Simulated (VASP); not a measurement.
Q: What does PBE GGA, VASP's PBE PAW potentials (set 64) (VASP) give for BaS$_{3}$ (sg113)?

A: 
space group: P-42_1m (113)
cell: a = b = 6.9842 Å, c = 4.2284 Å, α = β = γ = 90.00°
volume per atom: 25.78 Å^3/atom
density: 3.76 g/cm³

The compound is BaS3 in the sg113 structure. It was relaxed first. Symmetry was kept, so distortions that lower it aren't found.
